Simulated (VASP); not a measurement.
A convergence study with VASP on CoSb (NiAs type): one setting is varied, all else stays as given below, so the limit is that of these other settings. Each run relaxes cell and ions from the cell shown. The basis is that of the starting cell, so low cut-offs carry a Pulay error.

```xyz
4
Lattice="1.9350 -3.3515 0.0000 1.9350 3.3515 0.0000 0.0000 0.0000 5.1900" Properties=species:S:1:pos:R:3 pbc="T T T"
Co     0.0000     0.0000     2.5950
Co     0.0000     0.0000     0.0000
Sb     1.9350     1.1172     1.2975
Sb     1.9350    -1.1172     3.8925
```

All values below come from PBE GGA, VASP's PBE PAW potentials (set 64) (plane waves; VASP). The tightest run used: 700 eV cut-off, 8×8×6 Γ-centred mesh, first-order Methfessel-Paxton smearing of 0.10 eV, potentials Co Sb.

### Question
The settings run are ENCUT = 200; ENCUT = 250; ENCUT = 300; ENCUT = 350; ENCUT = 400; ENCUT = 450; ENCUT = 500; ENCUT = 550; ENCUT = 600; ENCUT = 650; ENCUT = 700. From which on does the relaxed volume stay within 0.02 Å³/atom of the tightest run?

### Answer
From ENCUT = 450 on: it is off by 0.007 there and by no more than 0.02 in any finer run, while ENCUT = 400 is off by 0.024.
```tsv
setting	relaxed volume (Å³/atom)	E (eV/atom)	plane waves	difference judged (Å³/atom)
ENCUT = 200	15.076	-5.7518	449	1.812
ENCUT = 250	16.552	-5.7408	616	0.335
ENCUT = 300	16.887	-5.7476	830	0.000
ENCUT = 350	16.865	-5.7462	1012	0.022
ENCUT = 400	16.863	-5.7449	1253	0.024
ENCUT = 450	16.881	-5.7447	1476	0.007
ENCUT = 500	16.889	-5.7448	1726	0.001
ENCUT = 550	16.887	-5.7448	1994	0.000
ENCUT = 600	16.884	-5.7447	2288	0.003
ENCUT = 650	16.885	-5.7447	2556	0.002
ENCUT = 700	16.887	-5.7448	2878	0.000
```

Left out are rungs that failed or repeat a setting and relaxations that didn't move; long series are thinned to 24 rows.

The compound is CoSb in the NiAs type structure. The run is not spin-polarised, so no magnetic state was tried.
